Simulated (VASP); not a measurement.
Input of a VASP 6.6.1 run:

Contents of INCAR:

```
SYSTEM = Li
PREC = Accurate
ENCUT = 520
EDIFF = 1E-6
ISMEAR = -1
SIGMA = 0.03
LREAL = .FALSE.
LASPH = .TRUE.
NELM = 60
ALGO = Normal
ISIF = 2
LWAVE = .FALSE.
LCHARG = .TRUE.
GGA = PE
LELF = .TRUE.
LVHAR = .TRUE.
NBANDS = 8
```

KPOINTS

```
regular mesh
0
G
  13 13 13
  0 0 0
```

The input POSCAR:

```
Li
1.0
   -1.7154150880      1.7154150880      1.7154150880
    1.7154150880     -1.7154150880      1.7154150880
    1.7154150880      1.7154150880     -1.7154150880
Li
1
Direct
    0.0000000000      0.0000000000      0.0000000000
```

Potentials or basis: VASP PAW PBE potentials, release 64 (Li_sv).

The run is started by

```sh
$ cat potpaw_PBE.64/Li_sv/POTCAR > POTCAR
$ mpirun -np 1 vasp_std > vasp.out
```

**Question.** Estimate the band gap on the k mesh.

**Answer.** None (metal or under the smearing width).

Cost: the PBE single point behind this took 7.5 s of wall time on one MPI rank of AMD EPYC 9R45 (Zen 5). The host was shared with other jobs, which can slow a run.
